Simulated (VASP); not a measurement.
Computed with PBE GGA, VASP's PBE PAW potentials (set 64) (plane waves; VASP).

VASP ran on this input.

**KPOINTS**
```
Automatic mesh
0
gamma
  12 12 11
```

### POSCAR
```
Cr
1
    2.8159650000     0.0000000000     0.0000000000
    0.0000000000     2.8441290000     0.0000000000
    0.0000000000     0.0000000000     2.8880030000
Cr
2
Direct
  0.0000000000   0.0000000000   0.0000000000
  0.5085770000   0.5000000000   0.5000000000
```

INCAR:
```
ISPIN = 2   # spin-polarised
LREAL = .False.
LMAXMIX = 4   # l cut-off of mixed one-centre charges
EDIFF = 1E-6   # SCF stop (eV)
ISIF = 2
ALGO = Normal   # blocked Davidson
LWAVE = .False.
SYSTEM = Cr
ISMEAR = 1
LASPH = .True.   # aspherical one-centre terms
LCHARG = .False.
SIGMA = 0.1   # width (eV)
GGA = PE   # PBE
PREC = Accurate
NELM = 100
LORBIT = 10
MAGMOM = 1.5 -1.5
ENCUT = 400   # plane-wave cut-off (eV)
```

POTCAR, in this order: Cr_pv (PBE.64 set). Program: vasp_std.

The resulting files:

File OSZICAR:
```
       N       E                     dE             d eps       ncg     rms          rms(c)
DAV:   1     0.198330468998E+03    0.19833E+03   -0.12574E+04 19088   0.154E+03
DAV:   2    -0.149704600966E+02   -0.21330E+03   -0.21163E+03 19744   0.455E+02
DAV:   3    -0.219813410177E+02   -0.70109E+01   -0.69718E+01 24984   0.938E+01
DAV:   4    -0.220743195956E+02   -0.92979E-01   -0.92840E-01 22512   0.110E+01
DAV:   5    -0.220763509966E+02   -0.20314E-02   -0.20314E-02 26288   0.125E+00    0.189E+01
DAV:   6    -0.190284334221E+02    0.30479E+01   -0.18191E+01 20736   0.515E+01    0.496E+00
DAV:   7    -0.190503141496E+02   -0.21881E-01   -0.29551E-01 21384   0.751E+00    0.304E+00
DAV:   8    -0.190499899352E+02    0.32421E-03   -0.19647E-02 25688   0.165E+00    0.108E+00
DAV:   9    -0.190441033416E+02    0.58866E-02   -0.23432E-02 23208   0.135E+00    0.302E-01
DAV:  10    -0.190449332803E+02   -0.82994E-03   -0.25470E-03 27576   0.577E-01    0.133E-01
DAV:  11    -0.190451421146E+02   -0.20883E-03   -0.20075E-03 25176   0.258E-01    0.927E-02
DAV:  12    -0.190452874955E+02   -0.14538E-03   -0.28674E-03 23736   0.342E-01    0.430E-02
DAV:  13    -0.190453248364E+02   -0.37341E-04   -0.31998E-04 23648   0.131E-01    0.270E-02
DAV:  14    -0.190453361986E+02   -0.11362E-04   -0.11725E-04 23176   0.589E-02    0.146E-02
DAV:  15    -0.190453400776E+02   -0.38790E-05   -0.14647E-04 23776   0.703E-02    0.302E-03
DAV:  16    -0.190453406397E+02   -0.56210E-06   -0.76392E-06 21968   0.199E-02
   1 F= -.19045341E+02 E0= -.19045442E+02  d E =0.304808E-03  mag=    -0.0000
```

### OUTCAR
```
------------------------ aborting loop because EDIFF is reached ----------------------------------------
  FORCE on cell =-STRESS in cart. coord.  units (eV):
  Direction    XX          YY          ZZ          XY          YZ          ZX
  --------------------------------------------------------------------------------------
  Total        0.9368974      0.3244481     -0.4651719      0.0000000      0.0000000      0.0000000
  in kB       64.8975672     22.4740683    -32.2218023      0.0000000      0.0000000      0.0000000
  external PRESSURE =      18.3832777 kB  Pullay stress =       0.0000000 kB
  volume of cell :       23.13
      direct lattice vectors                 reciprocal lattice vectors
     2.815965000  0.000000000  0.000000000     0.355118050  0.000000000  0.000000000
     0.000000000  2.844129000  0.000000000     0.000000000  0.351601492  0.000000000
     0.000000000  0.000000000  2.888003000     0.000000000  0.000000000  0.346260028
 POSITION                                       TOTAL-FORCE (eV/Angst)
 -----------------------------------------------------------------------------------
      0.00000      0.00000      0.00000         0.148682      0.000000      0.000000
      1.43214      1.42206      1.44400        -0.148682      0.000000      0.000000
 -----------------------------------------------------------------------------------
    total drift:                                0.000022      0.000000      0.000014
  FREE ENERGIE OF THE ION-ELECTRON SYSTEM (eV)
  ---------------------------------------------------
  free  energy   TOTEN  =       -19.0453406397 eV

  energy  without entropy=      -19.0456454474  energy(sigma->0) =      -19.04544224

 total charge

# of ion       s       p       d       tot
------------------------------------------
    1        0.440   6.403   4.216  11.059
    2        0.440   6.403   4.216  11.059
--------------------------------------------------
tot          0.879  12.807   8.432  22.118

 magnetization (x)

# of ion       s       p       d       tot
------------------------------------------
    1        0.012   0.007   0.972   0.991
    2       -0.012  -0.007  -0.972  -0.991
--------------------------------------------------
tot          0.000   0.000   0.000   0.000
```
(Selected blocks of OUTCAR.)

The compound is Cr in the bcc, AFM order structure. The cell was not relaxed at this level.
